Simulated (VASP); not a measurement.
OSZICAR of a VASP run on LiH (rock salt):

OSZICAR:
```
       N       E                     dE             d eps       ncg     rms          rms(c)
DAV:   1    -0.109759750396E+01   -0.10976E+01   -0.14519E+03   576   0.613E+02
DAV:   2    -0.615646365130E+01   -0.50589E+01   -0.50588E+01   810   0.682E+01
DAV:   3    -0.625265752466E+01   -0.96194E-01   -0.96194E-01   660   0.937E+00
DAV:   4    -0.625408710259E+01   -0.14296E-02   -0.14296E-02   798   0.102E+00
DAV:   5    -0.625409043910E+01   -0.33365E-05   -0.33365E-05   666   0.438E-02    0.292E+00
DAV:   6    -0.606692062589E+01    0.18717E+00   -0.15845E-01   654   0.185E+00    0.147E+00
DAV:   7    -0.600588829872E+01    0.61032E-01   -0.21086E-01   690   0.241E+00    0.230E-01
DAV:   8    -0.600850168059E+01   -0.26134E-02   -0.66055E-03   690   0.709E-01    0.396E-02
DAV:   9    -0.600846459376E+01    0.37087E-04   -0.19040E-04   816   0.859E-02    0.105E-02
DAV:  10    -0.600846514113E+01   -0.54737E-06   -0.80169E-06   684   0.226E-02
   1 F= -.60084651E+01 E0= -.60084651E+01  d E =-.600847E+01
       N       E                     dE             d eps       ncg     rms          rms(c)
DAV:   1    -0.600880903172E+01   -0.34444E-03   -0.19781E-03   756   0.436E-01    0.899E-02
DAV:   2    -0.600879549416E+01    0.13538E-04   -0.17467E-04   690   0.113E-01    0.573E-02
DAV:   3    -0.600875127819E+01    0.44216E-04   -0.44431E-05  1050   0.476E-02    0.993E-03
DAV:   4    -0.600875276823E+01   -0.14900E-05   -0.15592E-06   462   0.129E-02    0.178E-03
DAV:   5    -0.600875543808E+01   -0.26699E-05   -0.43199E-07   282   0.641E-03    0.165E-04
DAV:   6    -0.600875596948E+01   -0.53140E-06   -0.14164E-07   282   0.422E-03
   2 F= -.60087560E+01 E0= -.60087560E+01  d E =-.290828E-03
       N       E                     dE             d eps       ncg     rms          rms(c)
DAV:   1    -0.600949206714E+01   -0.73663E-03   -0.15059E-02   738   0.122E+00    0.246E-01
DAV:   2    -0.600932143118E+01    0.17064E-03   -0.13441E-03   666   0.320E-01    0.157E-01
DAV:   3    -0.600909793463E+01    0.22350E-03   -0.33954E-04  1038   0.132E-01    0.283E-02
DAV:   4    -0.600909870317E+01   -0.76854E-06   -0.14208E-05   906   0.364E-02    0.527E-03
DAV:   5    -0.600910595407E+01   -0.72509E-05   -0.20356E-06   450   0.133E-02    0.356E-04
DAV:   6    -0.600910786969E+01   -0.19156E-05   -0.26556E-07   282   0.565E-03    0.428E-04
DAV:   7    -0.600910733090E+01    0.53879E-06   -0.54003E-08   282   0.257E-03
   3 F= -.60091073E+01 E0= -.60091073E+01  d E =-.642190E-03
```

Task: Which electronic solver shows in the log?

Result: It is blocked Davidson (ALGO = Normal, or the opening steps of other solvers). The INCAR had ALGO = Normal.

Task: Can the final energy be trusted as converged?

Result: As far as the electronic and ionic steps go, yes: the calculation finished and met its thresholds. But the cell was relaxed too (ISIF = 3), with the plane-wave set of the starting cell, so an accurate energy needs a fresh run at the final cell. The thresholds don't test the cutoff or the k-mesh either. It stopped with EDIFF = 1E-6, NELM = 100, NSW = 60 and EDIFFG = -0.01 after 3 ionic steps (revPBE GGA, plane waves, VASP's PBE PAW potentials (set 64)).

The compound is LiH in the rock salt structure. This run relaxes it. Symmetry was kept, so distortions that lower it aren't found.
